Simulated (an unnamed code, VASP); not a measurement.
**Cross-check of BN between VASP and the unnamed code**

One calculation is typed for both programs; each brings its own data sets. How far apart do they land? The cell is generated by rule, not measured, and may not be a known phase. Of the first pair: The cell is taken from a series of runs on this material, whose earlier steps may have relaxed, scaled, displaced or heated it; both programs get it as it stands.

Method: plane waves, with VASP 6.6.1 beside it; PBEsol, in the unnamed code.

The structure was built from a prototype and need not be the compound's stable phase.

### Step 1. The structure

Symmetry: Pm-3m, No. 221, cubic system. The conventional cell has a = 2.300 Å, b = 2.300 Å, c = 2.300 Å, α = 90.00°, β = 90.00°, γ = 90.00°. B has 8 N at 1.99 Å nearest. N has 8 B at 1.99 Å nearest. Farther neighbours and most contacts between anions are not listed.

Coordinates:

```cif
data_structure
_symmetry_space_group_name_H-M 'P 1'
_symmetry_Int_Tables_number 1
_cell_length_a 2.3002
_cell_length_b 2.3002
_cell_length_c 2.3002
_cell_angle_alpha 90.000
_cell_angle_beta 90.000
_cell_angle_gamma 90.000
_cell_volume 12.17
loop_
_atom_site_label
_atom_site_type_symbol
_atom_site_fract_x
_atom_site_fract_y
_atom_site_fract_z
_atom_site_occupancy
B1 B 0.00000 0.00000 0.00000 1
N2 N 0.50000 0.50000 0.50000 1
```

### Step 2. VASP: zone-centre phonons, PBEsol

Second derivatives magnify differences that forces hide, and they need a tight electronic threshold.

Lines of VASP's logs that name or quote its potential files are left out.

The input, INCAR:

```
SYSTEM = BN
PREC = Accurate
ENCUT = 600
EDIFF = 1E-08
NELM = 120
ISMEAR = 1
SIGMA = 0.2
LREAL = .FALSE.
ALGO = Normal
GGA = PS
NBANDS = 10
LORBIT = 11
LWAVE = .FALSE.
LCHARG = .FALSE.
ISIF = 2
IBRION = 8
LASPH = .TRUE.
GGA_COMPAT = .FALSE.
KPAR = 2
```

The input, POSCAR:

```
BN
1.0
    2.3002356086      0.0000000000      0.0000000000
    0.0000000000      2.3002356086      0.0000000000
    0.0000000000      0.0000000000      2.3002356086
B N
1 1
Direct
    0.0000000000      0.0000000000      0.0000000000
    0.5000000000      0.5000000000      0.5000000000
```

The input, KPOINTS:

```
Automatic mesh
0
Gamma
20 20 20
0 0 0
```

PAW data sets: B and N (PBE family, release 64).

On the command line:

```sh
mpirun -np 2 vasp_std
```

Numbers of over 12 decimals in the logs are rounded to 6 here.

Output:

```text
[banner, memory and clock lines left out]
running    2 mpi-ranks, on    1 nodes
 distrk:  each k-point on    1 cores,    2 groups
 distr:  one band on    1 cores,    1 groups

 POSCAR found type information on POSCAR B N
 POSCAR found :  2 types and       2 ions
|                                                                             |
|               ----> ADVICE to this user running VASP <----                  |
|                                                                             |
|     You enforced a specific xc type in the INCAR file but a different       |
|     [... a line on the potential file left out ...]
|     I HOPE YOU KNOW WHAT YOU ARE DOING!                                     |
|                                                                             |

 LDA part: xc-table for (Slater+PW92), standard interpolation
 POSCAR, INCAR and KPOINTS ok, starting setup
 FFT: planning ... GRIDC
 FFT: planning ... GRID_SOFT
 FFT: planning ... GRID
 WAVECAR not read
 entering main loop
       N       E                     dE             d eps       ncg     rms          rms(c)
DAV:   1     0.147673089609E+02    0.14767E+02   -0.53309E+03  5808   0.886E+02
DAV:   2    -0.108217719695E+02   -0.25589E+02   -0.24339E+02  7532   0.166E+02
DAV:   3    -0.114557633647E+02   -0.63399E+00   -0.62593E+00  6570   0.221E+01
DAV:   4    -0.114569058779E+02   -0.11425E-02   -0.11418E-02  6378   0.952E-01
DAV:   5    -0.114569066796E+02   -0.80165E-06   -0.80056E-06  6458   0.273E-02    0.474E+00
DAV:   6    -0.110737401161E+02    0.38317E+00   -0.39464E+00  6310   0.967E+00    0.227E+00
DAV:   7    -0.110211545966E+02    0.52586E-01   -0.27662E-01  6220   0.331E+00    0.113E+00
DAV:   8    -0.110204781497E+02    0.67645E-03   -0.18713E-02  6200   0.120E+00    0.355E-01
DAV:   9    -0.110194974412E+02    0.98071E-03   -0.32172E-03  6406   0.350E-01    0.679E-02
DAV:  10    -0.110194889519E+02    0.84892E-05   -0.81389E-05  6254   0.847E-02    0.826E-03
DAV:  11    -0.110194875181E+02    0.14339E-05   -0.83480E-06  6468   0.149E-02    0.278E-03
DAV:  12    -0.110194875428E+02   -0.24795E-07   -0.22022E-07  6284   0.437E-03    0.106E-03
DAV:  13    -0.110194875295E+02    0.13329E-07   -0.57906E-09  3826   0.548E-04    0.283E-04
DAV:  14    -0.110194875257E+02    0.37874E-08   -0.18770E-09  3618   0.261E-04
   1 F= -.11019488E+02 E0= -.11019425E+02  d E =-.186295E-03
 Linear response reoptimize wavefunctions to high precision
DAV:   1    -0.110194875250E+02    0.77546E-09   -0.78209E-11  3794   0.130E-04
DAV:   2    -0.110194875249E+02    0.98908E-11   -0.20883E-12  3546   0.177E-05
 Linear response DOF=           2
 Linear response progress:
  Degree of freedom:   1/  2
       N       E                     dE             d eps       ncg     rms          rms(c)
RMM:   1    -0.279402215668E-01   -0.27940E-01    0.90018E-03 30647   0.111E+00
RMM:   2    -0.286659377211E-01   -0.72572E-03   -0.28892E-04 22676   0.166E-01    0.654E-02
RMM:   3    -0.286906722181E-01   -0.24734E-04   -0.70351E-06 23903   0.203E-02    0.394E-02
RMM:   4    -0.287655126087E-01   -0.74840E-04   -0.73033E-06 24060   0.215E-02    0.469E-03
RMM:   5    -0.287557664075E-01    0.97462E-05   -0.20262E-07 24304   0.369E-03    0.732E-04
RMM:   6    -0.287540654792E-01    0.17009E-05   -0.31250E-09 24612   0.414E-04    0.399E-04
RMM:   7    -0.287524532112E-01    0.16123E-05   -0.91271E-09 24365   0.283E-04    0.456E-05
RMM:   8    -0.287525478601E-01   -0.94649E-07   -0.71697E-10 24795   0.589E-05    0.273E-05
RMM:   9    -0.287525550462E-01   -0.71861E-08   -0.10015E-09 24671   0.484E-05    0.107E-06
 first order change of Fermi-energy   0.15048E-02
 force on displaced ion       1 direction 1 :  13.466   0.000  -0.000
 Linear response progress:
  Degree of freedom:   2/  2
       N       E                     dE             d eps       ncg     rms          rms(c)
RMM:   1    -0.207324830189E+00   -0.20732E+00    0.13799E-01 28709   0.303E+00
RMM:   2    -0.211611767351E+00   -0.42869E-02   -0.13538E-03 22264   0.398E-01    0.104E-01
RMM:   3    -0.212278888987E+00   -0.66712E-03   -0.82187E-05 21574   0.708E-02    0.591E-02
RMM:   4    -0.213095109939E+00   -0.81622E-03   -0.60569E-05 22102   0.573E-02    0.167E-02
RMM:   5    -0.213136377390E+00   -0.41267E-04   -0.15824E-06 23834   0.124E-02    0.144E-03
RMM:   6    -0.213141872172E+00   -0.54948E-05    0.26565E-08 23864   0.955E-04    0.731E-04
RMM:   7    -0.213147861164E+00   -0.59890E-05   -0.24157E-08 22733   0.656E-04    0.197E-04
RMM:   8    -0.213148412229E+00   -0.55107E-06   -0.77833E-09 24856   0.239E-04    0.377E-05
RMM:   9    -0.213148075302E+00    0.33693E-06   -0.10389E-08 25046   0.125E-04    0.274E-06
RMM:  10    -0.213148084559E+00   -0.92564E-08   -0.10154E-08 22494   0.110E-04    0.304E-07
 first order change of Fermi-energy  -0.14407E-02
 force on displaced ion       2 direction 1 :  13.468   0.000  -0.000
 Linear response finished
```

From OUTCAR (step 2):

```text
ion  position               nearest neighbor table
   1  0.000  0.000  0.000-
   2  0.500  0.500  0.500-

  LATTYP: Found a simple cubic cell.
 ALAT       =     2.3002356086

 Subroutine GETGRP returns: Found 48 space group operations
 (whereof 48 operations were pure point group operations)

The static configuration has the point symmetry O_h .

 Found    286 irreducible k-points:

   k-points           NKPTS =    286   k-points in BZ     NKDIM =    286   number of bands    NBANDS=     10

   dimension x,y,z NGX =    18 NGY =   18 NGZ =   18
   dimension x,y,z NGXF=    36 NGYF=   36 NGZF=   36

   ENCUT  =  600.0 eV  44.10 Ry    6.64 a.u.   4.59  4.59  4.59*2*pi/ulx,y,z

   NELECT =       8.0000    total number of electrons

 k-points in reciprocal lattice and weights: Automatic mesh
   0.00000000  0.00000000  0.00000000       0.000
   0.05000000  0.00000000  0.00000000       0.001
   0.10000000  0.00000000  0.00000000       0.001
   0.15000000  0.00000000  0.00000000       0.001
   0.20000000  0.00000000  0.00000000       0.001
   0.25000000  0.00000000  0.00000000       0.001
   0.30000000  0.00000000  0.00000000       0.001
   0.35000000  0.00000000  0.00000000       0.001
   0.40000000  0.00000000  0.00000000       0.001
[...]
0.50000000  0.50000000  0.45000000       0.001
   0.50000000  0.50000000  0.50000000       0.000

 average (electrostatic) potential at core
       1 -25.9963       2 -60.6026

  Total       -0.0090278     -0.0090278     -0.0090278      0.0000000      0.0000000     -0.0000000
  in kB       -1.1884303     -1.1884303     -1.1884303      0.0000000      0.0000000     -0.0000000
  external PRESSURE =      -1.1884303 kB  Pullay stress =       0.0000000 kB

  energy-cutoff  :      600.00
  volume of cell :       12.17
      direct lattice vectors                 reciprocal lattice vectors
     2.300235609  0.000000000  0.000000000     0.434738075  0.000000000  0.000000000
     0.000000000  2.300235609  0.000000000     0.000000000  0.434738075  0.000000000
     0.000000000  0.000000000  2.300235609     0.000000000  0.000000000  0.434738075

 POSITION                                       TOTAL-FORCE (eV/Angst)
 -----------------------------------------------------------------------------------
      0.00000      0.00000      0.00000         0.000000      0.000000      0.000000
      1.15012      1.15012      1.15012         0.000000      0.000000      0.000000
 -----------------------------------------------------------------------------------
    total drift:                                0.000000     -0.000000      0.000000

 Eigenvectors and eigenvalues of the dynamical matrix
 ----------------------------------------------------

   1 f  =    0.000851 THz     0.005349 2PiTHz    0.028395 cm-1     0.003521 meV
             X         Y         Z           dx          dy          dz
      0.000000  0.000000  0.000000    -0.000000    0.414025   -0.514136
      1.150118  1.150118  1.150118     0.000000    0.471131   -0.585049

   2 f  =    0.000851 THz     0.005349 2PiTHz    0.028395 cm-1     0.003521 meV
             X         Y         Z           dx          dy          dz
      0.000000  0.000000  0.000000     0.660116   -0.000000    0.000000
      1.150118  1.150118  1.150118     0.751164    0.000000    0.000000

   3 f  =    0.000851 THz     0.005349 2PiTHz    0.028395 cm-1     0.003521 meV
             X         Y         Z           dx          dy          dz
      0.000000  0.000000  0.000000     0.000000   -0.514136   -0.414025
      1.150118  1.150118  1.150118    -0.000000   -0.585049   -0.471131

   4 f/i=   23.227781 THz   145.944455 2PiTHz  774.795389 cm-1    96.062342 meV
             X         Y         Z           dx          dy          dz
      0.000000  0.000000  0.000000    -0.000000   -0.531153   -0.531153
      1.150118  1.150118  1.150118    -0.000000    0.466772    0.466772

   5 f/i=   23.227781 THz   145.944455 2PiTHz  774.795389 cm-1    96.062342 meV
             X         Y         Z           dx          dy          dz
      0.000000  0.000000  0.000000    -0.751164    0.000000   -0.000000
      1.150118  1.150118  1.150118     0.660116   -0.000000    0.000000

   6 f/i=   23.227781 THz   145.944455 2PiTHz  774.795389 cm-1    96.062342 meV
             X         Y         Z           dx          dy          dz
      0.000000  0.000000  0.000000     0.000000    0.531153   -0.531153
      1.150118  1.150118  1.150118     0.000000   -0.466772    0.466772

 ELASTIC MODULI CONTR FROM IONIC RELAXATION (kBar)
 Direction    XX          YY          ZZ          XY          YZ          ZX
 --------------------------------------------------------------------------------
 XX           0.0000      0.0000      0.0000      0.0000      0.0000      0.0000
 YY           0.0000      0.0000      0.0000      0.0000      0.0000      0.0000
 ZZ           0.0000      0.0000      0.0000      0.0000      0.0000      0.0000
 XY           0.0000      0.0000      0.0000      0.0000      0.0000      0.0000
 YZ           0.0000      0.0000      0.0000      0.0000      0.0000      0.0000
 ZX           0.0000      0.0000      0.0000      0.0000      0.0000      0.0000
 --------------------------------------------------------------------------------
```

### Step 3. The unnamed code: zone-centre phonons, PBEsol

The unnamed code runs on its PAW soft_1 files.

The same cell, functional, mesh and smearing now go to the unnamed code, which takes its cutoff from its data sets.

The input, input.yaml:

```yaml
crystal:
  lattice:
    - [2.3002356086, 0.0, 0.0]
    - [0.0, 2.3002356086, 0.0]
    - [0.0, 0.0, 2.3002356086]
  atoms:
    - { symbol: B, position: [0.0, 0.0, 0.0] }
    - { symbol: "N", position: [0.5, 0.5, 0.5] }
kpoints:
  mp_grid: { grid: [20, 20, 20] }
hamiltonian:
  xc: pbesol
  pseudopotentials: { kind: paw, paw: { folder: soft_1 }, xc_functional: pbe }
scf:
  occupations: { method: methfessel_paxton, width: 0.2 }
output:
  eigenvalues: true
phonons:
  method: dfpt
```

On the command line:

```sh
dft run input.yaml --threads 4 --pin off --max-ram 10240MiB --backend cpu --events-out ev --progress --plain --runs-dir out
```

Output:

```text
Engine: dft, x86_64-unknown-linux-gnu
Pseudopotentials: kind: paw
Pseudopotential: B, paw, valence charge 3, recommended cutoff 420 eV (normal), soft_1/B.paw
Pseudopotential: N, paw, valence charge 5, recommended cutoff 420 eV (normal), soft_1/N.paw
Functional definition: PBEsol
  exchange = pbesol_x
  correlation = pbesol_c
Crystal: 2 atoms, lattice volume = 12.171 Å³
Basis set: ecut = 420 eV, 251 PW (Γ), exchange–correlation on 32×32×32 points (8 copies of the dense FFT grid, shifted against one another)
Bands: 8, of which v1, the nominal top of the filled ones, is band 4 counted from 1 (3 counted from 0)
Symmetry: 48 space group operations
k-points: 726 of 8000 (irreducible under 8 space group operations, time reversal used)
Non-local potential: B, projectors of the file, l = 0: 2, l = 1: 2, l = 2: 1
Non-local potential: N, projectors of the file, l = 0: 2, l = 1: 2, l = 2: 1
PAW form: soft (Blöchl's): semilocal exchange-correlation on the pseudo side does not see the compensation charge
PAW frozen core: B, regenerated for the run's functional, and the local potential with it (the file was generated under x = pbe(κ = 0.804, μ = 0.219515), c = pbe(β = 0.066725))
PAW frozen core: N, regenerated for the run's functional, and the local potential with it (the file was generated under x = pbe(κ = 0.804, μ = 0.219515), c = pbe(β = 0.066725))
PAW one-centre angular grid: B, 110 points (default); XC on 64 Gauss nodes
PAW one-centre angular grid: N, 110 points (default); XC on 64 Gauss nodes
Initial density: superposition of atomic densities (chi_scale 0.1, normalization cell, long waves kept (reshape's long-wave potential 0.00 eV rms))
Initial wavefunctions: pseudopotential atomic-orbital guess
Functional: x = pbesol(κ = 0.804, μ = 0.123457), c = pbesol(β = 0.046)
SCF iter   1: F=—  HF=-526.609650 eV  |F-HF|=—  |Δ(HF+E_count)|=         —  Δρ=6.68e-2  dr2=5.85e-1  ethr=3.10e-3  ⟨swp⟩=4.1  Hψ=33039  notcnv=0
preconditioner: auto → none  [metal: Δε(μ)=0.009 eV  Ē_g=14.530 eV  σ=0.200 eV  W_gap=0.04  n_scr=0 (ndim 8)  ℏωp=30.1 eV  f_vac=0.000  D(μ)=0.66/eV (n_scr^D=6)]
SCF iter   2: F=—  HF=-526.520524 eV  |F-HF|=—  |Δ(HF+E_count)|=   8.91e-2  S|Δr|=    0.00e0  Δρ=3.12e-2  dr2=1.26e-1  ethr=3.10e-3  ⟨swp⟩=1.9  Hψ=12915  notcnv=0
SCF iter   3: F=—  HF=-526.498100 eV  |F-HF|=—  |Δ(HF+E_count)|=   2.24e-2  S|Δr|=    0.00e0  Δρ=1.63e-3  dr2=7.42e-5  ethr=1.58e-3  ⟨swp⟩=2.0  Hψ=8052  notcnv=0
SCF iter   4: F=—  HF=-526.498021 eV  |F-HF|=—  |Δ(HF+E_count)|=   7.90e-5  S|Δr|=    0.00e0  Δρ=2.97e-4  dr2=1.03e-5  ethr=9.28e-7  ⟨swp⟩=2.2  Hψ=8910  notcnv=0
SCF iter   5: F=—  HF=-526.498019 eV  |F-HF|=—  |Δ(HF+E_count)|=   2.00e-6  S|Δr|=    0.00e0  Δρ=2.40e-5  dr2=3.21e-8  ethr=1.28e-7  ⟨swp⟩=1.1  Hψ=5997  notcnv=0
SCF iter   6: F=—  HF=-526.498019 eV  |F-HF|=—  |Δ(HF+E_count)|=   7.77e-8  S|Δr|=    0.00e0  Δρ=2.12e-6  dr2=2.86e-10  ethr=4.01e-10  ⟨swp⟩=2.1  Hψ=7717  notcnv=0
SCF iter   7: F=—  HF=-526.498019 eV  |F-HF|=—  |Δ(HF+E_count)|=  4.24e-11  S|Δr|=    0.00e0  Δρ=4.29e-7  dr2=1.46e-11  ethr=1.00e-12  ⟨swp⟩=5.0  Hψ=19830  notcnv=0
SCF iter   8: F=-526.498019 eV  HF=-526.498019 eV  |F-HF|=0.00e0  |Δ(HF+E_count)|=  3.75e-12  S|Δr|=    0.00e0  Δρ=4.24e-8  dr2=1.44e-13  ethr=1.00e-12  ⟨swp⟩=4.0  Hψ=17583  notcnv=0
SCF 1 converged in 8 iterations: F = -526.498019 eV  dr2 = 1.44e-13
  greatest PAW one-centre occupation: 0.837 electrons in one spin orbital (limit 2), on the N atom at site 1 (counted from 0), in its partial waves of l = 0
DFPT response loops at Γ: preconditioner auto → Kerker (q_TF=auto, 2.544 Å⁻¹) (partly filled bands, converged f_vac=0.000); β = 1.00, the filter's whole step (`scf.mixing.beta` (0.50) is not read by the response loops under this deck's `scf.mixing.preconditioner`; to damp them name `kerker` or `kerker_dos`, under which they read `scf.mixing.beta`, and type it under 1.00, their step now; both keys bind the ground state too); Broyden in place of MSR1
SCF converged after 8 iterations
Stability not checked: this state was not tested for a lower state beside it, because cold or Methfessel-Paxton smearing, or corrected tetrahedra, fill the levels in a way that the test cannot read (fill_not_monotonic; see scf.lower_state_search)
Free energy (F): -526.498019 eV
Harris-Foulkes:  -526.498019 eV  (|F-HF|=0.00e0)
Internal energy: -526.497847 eV  (E = F + TS)
E sigma→0 (E₀):  -526.497976 eV
Entropy (-TS):   -0.000172 eV (-0.086 meV/atom)
Fermi energy:    12.956742 eV
--- Per-component energies (eV) ---
  E_band       = 38.606060
  E_kinetic    = 169.848752
  E_local      = -111.832988  (includes V_loc(G=0)·N_el)
  E_nonlocal   = 45.426127
  E_hartree    = 34.046824
  E_xc         = -90.129669
  E_vxc        = -111.774584  (∫ρ·V_xc dr)
  E_paw        = -196.648986  (= ΣΔE_a)
  E_vpaw       = -21.155629  (= ΣTr[D̂ρ^β])
  E_aug_tail   = 0.000736  (compensation charges beyond the density's cutoff)
  E_ewald      = -377.251454
  E_core_change = 0.042810  (= ΣΔE_core)
  E_smearing   = -0.000172  (= −TS)
  E_closure    = -0.000000  (closes the sum)
  Σ components = -526.498019   (vs F -526.498019, Δ=0.00e0)
--- Band table (eV; the first three rows and the last of 726) ---
  k-point 0: bands = ["-8.4756", "10.8211", "10.8211", "10.8211", "14.9060", "24.3173", "24.3173", "24.3173"]
  k-point 1: bands = ["-8.4211", "10.3846", "10.8675", "10.8675", "15.1024", "23.9048", "24.2366", "24.2366"]
  k-point 2: bands = ["-8.2581", "9.3178", "11.0052", "11.0052", "15.5027", "23.4182", "23.9973", "23.9973"]
  k-point 725: bands = ["2.1172", "7.9019", "7.9019", "7.9019", "11.4786", "11.4786", "11.4786", "16.4079"]
--- Phonons (Γ-DFPT): 2 representative perturbations + reference, on 726 of 8000 k-points (Σ response iterations 6) ---
  k mesh reduced under 8 symmetry operations, with k and −k counted as one. Each operation leaves every solved perturbation unchanged. A smaller set is not used because it would not reduce the number of displacements times k-points to solve
  ASR residual: 1.747e-5 → 0.000e0 eV/Å²; symmetrization residual: 1.779e-7 eV/Å²
  ASR residual per site (eV/Å²): 1.75e-5 4.94e-6
  Γ frequencies (cm⁻¹): -777.02 -777.02 -777.02 0.00 0.00 0.00
  non-analytic LO–TO correction: not included (Born effective charges unavailable; polar crystals: no LO–TO splitting at Γ)
```

It took 3.9 s on 4 threads of Intel Xeon Platinum 8375C at 2.90GHz (Ice Lake), shared host; peak memory 0.56 GiB.

### Step 4. Side by side

Known differences besides the potentials themselves: the cutoff is 420 eV in the unnamed code and 600 eV in VASP; the unnamed code makes its cores anew for this functional, VASP keeps those of its PBE data sets. Total energies have different zeros and are not compared.

The two programs side by side:

| quantity | unnamed code | VASP | difference |
| --- | --- | --- | --- |
| optical mode 1 to 3 (imaginary, printed as negative) (cm⁻¹) | -777.0 | -774.8 | -2.2 |

Modes are paired by rising frequency, not by their patterns, so a pair may set unlike modes beside each other; they are those without the splitting of longitudinal modes.

(Part 1 of 2 ends here.)

[Lines on the potential files, build, host, timing and source positions are cut from VASP's logs without a mark.]

[Logs are printed without paths, hosts, clocks, repeated set-up lines and the standing remarks that a program may print on its own settings, such as how far it seeks lower states.]

[Hosts, paths, dates, database ids (printed as entryN), source tags and the programs' standing remarks are cut or masked in the printed files.]

[VASP runs that did not converge can be left out without a line of their own.]
